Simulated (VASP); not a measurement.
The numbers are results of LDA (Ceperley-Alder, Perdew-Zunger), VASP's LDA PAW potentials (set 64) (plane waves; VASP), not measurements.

A VASP calculation is set up with these files.

File POSCAR:
```
PbO2
1
    4.9480655359    -0.0000000000     0.0000000000
    0.0000000000     4.9480655359     0.0000000000
    0.0000000000     0.0000000000     3.3844576897
Pb O
2 4
Direct
  0.0000000000   0.0000000000   0.0000000000
  0.5000000000   0.5000000000   0.5000000000
  0.3071888740   0.3071888740   0.0000000000
  0.8071888740   0.1928111260   0.5000000000
  0.1928111260   0.8071888740   0.5000000000
  0.6928111260   0.6928111260   0.0000000000
```

**INCAR**
```
SYSTEM = PbO2
PREC = Accurate; ENCUT = 520; LREAL = .FALSE.
LASPH = .TRUE.
EDIFF = 1E-6; NELM = 100; ALGO = Normal
LMAXMIX = 4
ISMEAR = 0; SIGMA = 0.05
IBRION = 2; NSW = 60; ISIF = 3
EDIFFG = -0.02
LWAVE = .FALSE.; LCHARG = .FALSE.
```

### KPOINTS
```
Automatic
0
Gamma
4 4 6
0 0 0
```

POTCAR, in this order: Pb_d O (LDA.64 set). Program: vasp_std.

Output of the run:

File OUTCAR:
```
 ion  position               nearest neighbor table
   1  0.000  0.000  0.000-   3 2.15   6 2.15   5 2.16   4 2.16   4 2.16   5 2.16   2 3.89   2 3.89
                             2 3.89   2 3.89   2 3.89   2 3.89   2 3.89   2 3.89
   2  0.500  0.500  0.500-   4 2.15   5 2.15   3 2.16   6 2.16   3 2.16   6 2.16   1 3.89   1 3.89
                             1 3.89   1 3.89   1 3.89   1 3.89   1 3.89   1 3.89
   3  0.307  0.307  0.000-   1 2.15   2 2.16   2 2.16
   4  0.807  0.193  0.500-   2 2.15   1 2.16   1 2.16
   5  0.193  0.807  0.500-   2 2.15   1 2.16   1 2.16
   6  0.693  0.693  0.000-   1 2.15   2 2.16   2 2.16
  LATTYP: Found a simple tetragonal cell.
 ALAT       =     4.9480655359
 C/A-ratio  =     0.6839961325
 Subroutine PRICEL returns:
 Original cell was already a primitive cell.
 Subroutine GETGRP returns: Found 16 space group operations
The static configuration has the point symmetry D_2h.
 The point group associated with its full space group is D_4h.
The dynamic configuration has the point symmetry D_2h.
 Subroutine INISYM returns: Found 16 space group operations
 Subroutine IBZKPT returns following result:
 Found     24 irreducible k-points:

 Following reciprocal coordinates:
            Coordinates               Weight
  0.000000  0.000000  0.000000      1.000000
...
```

File OSZICAR:
```
       N       E                     dE             d eps       ncg     rms          rms(c)
DAV:   1     0.683788035531E+03    0.68379E+03   -0.26627E+04  1495   0.204E+03
DAV:   2     0.484831087294E+02   -0.63530E+03   -0.61359E+03  1656   0.553E+02
DAV:   3    -0.385802514174E+02   -0.87063E+02   -0.85580E+02  1900   0.228E+02
DAV:   4    -0.421501245294E+02   -0.35699E+01   -0.35547E+01  1789   0.497E+01
DAV:   5    -0.423110681466E+02   -0.16094E+00   -0.16091E+00  2005   0.980E+00    0.136E+01
DAV:   6    -0.367883596742E+02    0.55227E+01   -0.24901E+01  2293   0.577E+01    0.442E+00
DAV:   7    -0.367453456565E+02    0.43014E-01   -0.17299E+00  1607   0.105E+01    0.265E+00
DAV:   8    -0.366882683182E+02    0.57077E-01   -0.53545E-01  2336   0.707E+00    0.121E+00
DAV:   9    -0.366579574880E+02    0.30311E-01   -0.12318E-01  2360   0.446E+00    0.133E-01
DAV:  10    -0.366588905638E+02   -0.93308E-03   -0.10034E-02  1651   0.589E-01    0.616E-02
DAV:  11    -0.366588952009E+02   -0.46372E-05   -0.22479E-04  2190   0.129E-01    0.332E-02
DAV:  12    -0.366588869817E+02    0.82193E-05   -0.12054E-05  2095   0.493E-02    0.191E-02
DAV:  13    -0.366588831008E+02    0.38809E-05   -0.28545E-05  2138   0.640E-02    0.289E-03
DAV:  14    -0.366588832035E+02   -0.10270E-06   -0.29160E-06  1391   0.189E-02
   1 F= -.36658883E+02 E0= -.36658872E+02  d E =-.366589E+02
       N       E                     dE             d eps       ncg     rms          rms(c)
DAV:   1    -0.366613966654E+02   -0.25136E-02   -0.11621E-01  1871   0.380E+00    0.278E-01
DAV:   2    -0.366598234726E+02    0.15732E-02   -0.51504E-03  2099   0.860E-01    0.135E-01
DAV:   3    -0.366592651949E+02    0.55828E-03   -0.11564E-03  2026   0.574E-01    0.323E-02
DAV:   4    -0.366592525435E+02    0.12651E-04   -0.19432E-04  2248   0.115E-01    0.929E-03
DAV:   5    -0.366592517470E+02    0.79646E-06   -0.13202E-05  2014   0.621E-02    0.448E-03
DAV:   6    -0.366592512701E+02    0.47692E-06   -0.14386E-06  1050   0.158E-02
   2 F= -.36659251E+02 E0= -.36659240E+02  d E =-.368067E-03
       N       E                     dE             d eps       ncg     rms          rms(c)
DAV:   1    -0.366592624478E+02   -0.10701E-04   -0.48956E-04  1863   0.241E-01    0.187E-02
DAV:   2    -0.366592552793E+02    0.71685E-05   -0.22667E-05  2089   0.537E-02    0.863E-03
DAV:   3    -0.366592529831E+02    0.22962E-05   -0.40081E-06  1527   0.360E-02    0.239E-03
DAV:   4    -0.366592529026E+02    0.80506E-07   -0.11110E-06   902   0.954E-03
   3 F= -.36659253E+02 E0= -.36659242E+02  d E =-.369699E-03
       N       E                     dE             d eps       ncg     rms          rms(c)
DAV:   1    -0.366617199520E+02   -0.24670E-02   -0.10543E-01  1936   0.368E+00    0.279E-01
DAV:   2    -0.366599950590E+02    0.17249E-02   -0.51789E-03  2197   0.841E-01    0.121E-01
DAV:   3    -0.366595236180E+02    0.47144E-03   -0.88138E-04  2001   0.585E-01    0.381E-02
DAV:   4    -0.366594931684E+02    0.30450E-04   -0.19489E-04  2323   0.156E-01    0.986E-03
DAV:   5    -0.366594923968E+02    0.77161E-06   -0.22431E-05  2180   0.755E-02    0.294E-03
DAV:   6    -0.366594920592E+02    0.33760E-06   -0.16017E-06  1014   0.340E-02
   4 F= -.36659492E+02 E0= -.36659481E+02  d E =-.239157E-03
```

### OUTCAR
```
------------------------ aborting loop because EDIFF is reached ----------------------------------------
  FORCE on cell =-STRESS in cart. coord.  units (eV):
  Direction    XX          YY          ZZ          XY          YZ          ZX
  --------------------------------------------------------------------------------------
  Total       -0.0298613     -0.0298613     -0.0105983      0.0000000      0.0000000      0.0000000
  in kB       -0.5773227     -0.5773227     -0.2049020      0.0000000      0.0000000      0.0000000
  external PRESSURE =      -0.4531825 kB  Pullay stress =       0.0000000 kB
  volume of cell :       82.87
      direct lattice vectors                 reciprocal lattice vectors
     4.939720463  0.000000000  0.000000000     0.202440605 -0.000000000  0.000000000
     0.000000000  4.939720463  0.000000000    -0.000000000  0.202440605  0.000000000
     0.000000000  0.000000000  3.396223658     0.000000000  0.000000000  0.294444683
 POSITION                                       TOTAL-FORCE (eV/Angst)
 -----------------------------------------------------------------------------------
      4.93972      4.93972      0.00000         0.000000      0.000000      0.000000
      2.46986      2.46986      1.69811         0.000000      0.000000      0.000000
      1.51800      1.51800      0.00000         0.001771      0.001771     -0.000000
      3.98786      0.95186      1.69811         0.001771     -0.001771      0.000000
      0.95186      3.98786      1.69811        -0.001771      0.001771      0.000000
      3.42172      3.42172      3.39622        -0.001771     -0.001771      0.000000
 -----------------------------------------------------------------------------------
    total drift:                                0.000000     -0.000000     -0.000000
  FREE ENERGIE OF THE ION-ELECTRON SYSTEM (eV)
  ---------------------------------------------------
  free  energy   TOTEN  =       -36.6594920592 eV

  energy  without entropy=      -36.6594698332  energy(sigma->0) =      -36.65948095

 reached required accuracy - stopping structural energy minimisation
```
(Selected blocks of OUTCAR.)

File CONTCAR:
```
PbO2
   1.00000000000000
     4.9397204628451385    0.0000000000000000    0.0000000000000000
     0.0000000000000000    4.9397204628451385    0.0000000000000000
     0.0000000000000000    0.0000000000000000    3.3962236578544203
  Pb              O
     2     4
Direct
     1.0000000000000000    1.0000000000000000    0.0000000000000000
     0.5000000000000000    0.5000000000000000    0.5000000000000000
     0.3073039202628008    0.3073039202628008    0.0000000000000000
     0.8073039202628010    0.1926960797371992    0.5000000000000000
     0.1926960797371992    0.8073039202628010    0.5000000000000000
     0.6926960797371990    0.6926960797371990    1.0000000000000000
```

File OUTCAR:
```
 val. band max:        4.0929336812   @ k =   0.0000   0.0000   0.1667

 cond. band min:       4.2835233918   @ k =   0.0000   0.0000   0.0000


 Fermi energy:         4.1924603042

 k-point     1 :       0.0000    0.0000    0.0000
  band No.  band energies     occupation
      1     -14.0188      2.00000
      2     -13.9013      2.00000
      3     -12.0638      2.00000
      4     -12.0638      2.00000
      5     -11.3452      2.00000
      6     -11.1108      2.00000
      7     -11.0797      2.00000
      8     -11.0797      2.00000
      9     -10.8783      2.00000
     10     -10.7452      2.00000
     11     -10.7077      2.00000
     12     -10.6847      2.00000
     13     -10.6847      2.00000
     14      -8.4064      2.00000
     15      -3.9865      2.00000
     16       0.6721      2.00000
     17       0.7707      2.00000
     18       0.7707      2.00000
     19       2.0180      2.00000
     20       2.3578      2.00000
     21       2.4831      2.00000
     22       3.5563      2.00000
     23       3.5676      2.00000
     24       3.5676      2.00000
     25       3.5832      2.00000
     26       3.5832      2.00000
     27       4.2835      0.01001
     28       8.5114      0.00000
     29       9.9193      0.00000
     30       9.9193      0.00000
     31      13.6380      0.00000

 k-point     2 :       0.2500    0.0000    0.0000
  band No.  band energies     occupation
      1     -13.8487      2.00000
      2     -13.7930      2.00000
      3     -12.6112      2.00000
      4     -12.4359      2.00000
      5     -11.0712      2.00000
      6     -11.0707      2.00000
      7     -11.0045      2.00000
      8     -10.9111      2.00000
      9     -10.8468      2.00000
     10     -10.7284      2.00000
     11     -10.6962      2.00000
     12     -10.6955      2.00000
     13     -10.4411      2.00000
     14      -8.6611      2.00000
     15      -3.5978      2.00000
     16      -0.5879      2.00000
     17       0.9038      2.00000
...
```

Unless said otherwise, spin-orbit coupling is left out, though it shifts the bands of the heavy elements here.

The compound is PbO2 in the rutile structure. This run relaxes it. Symmetry was kept, so distortions that lower it aren't found. The start is the result of an earlier pass.
